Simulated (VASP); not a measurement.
Method: PBE GGA, VASP's PBE PAW potentials (set 64) (plane waves; VASP).

Input for VASP

File POSCAR:
```
Al
1
   -0.0000000000     1.9819041014     1.9819041014
    1.9819041014     0.0000000000     1.9819041014
    1.9819041014     1.9819041014     0.0000000000
Al
1
Direct
  0.0000000000   0.0000000000   0.0000000000
```

File KPOINTS:
```
Automatic mesh
0
Gamma
16 16 16
0 0 0
```

**INCAR**
```
LREAL  =  .False.
ENCUT  =  500
PSTRESS  =  50
EDIFF  =  1E-6   # SCF stop (eV)
NELM  =  100   # most electronic steps
IBRION  =  2   # conjugate gradients
EDIFFG  =  -0.02   # ionic stop
ISMEAR  =  1   # Methfessel-Paxton
LCHARG  =  .False.
ALGO  =  Normal   # blocked Davidson
NSW  =  40   # most ionic steps
PREC  =  Accurate
LASPH  =  .True.   # aspherical one-centre terms
SYSTEM  =  Al
ISIF  =  3
GGA  =  PE   # PBE
LWAVE  =  .False.
SIGMA  =  0.1   # width (eV)
```

POTCAR, in this order: Al (PBE.64 set). Program: vasp_std.

**Question.** Predict the energy per atom (σ→0) and band gap (on the k-mesh).

**Answer.** 
```yaml
energy per atom (σ→0): -3.738 eV/atom
band gap (on the k-mesh): none (metal, semimetal or under 0.01 eV)
```

### OSZICAR
```
...
DAV:   4    -0.376136481045E+01   -0.58035E-04   -0.58034E-04  1920   0.183E-01
DAV:   5    -0.376136514614E+01   -0.33569E-06   -0.33560E-06  1970   0.117E-02    0.140E+00
DAV:   6    -0.374770997164E+01    0.13655E-01   -0.13726E-03  1680   0.283E-01    0.816E-01
DAV:   7    -0.373776780097E+01    0.99422E-02   -0.41952E-03  1690   0.461E-01    0.157E-01
DAV:   8    -0.373776506138E+01    0.27396E-05   -0.22916E-05  1850   0.519E-02    0.144E-02
DAV:   9    -0.373776342512E+01    0.16363E-05   -0.93059E-07  1740   0.713E-03    0.110E-03
DAV:  10    -0.373776314111E+01    0.28401E-06   -0.48446E-09  1005   0.829E-04
   1 F= -.32518739E+01 E0= -.32519715E+01  d E =-.325187E+01
```

The compound is Al in the fcc structure. It was relaxed first under an external pressure of 5 GPa. With PSTRESS set, F and E0 in the last OSZICAR line include the PV term (0.486 eV here), so they are enthalpies. The energy per atom in the answer leaves this term out.
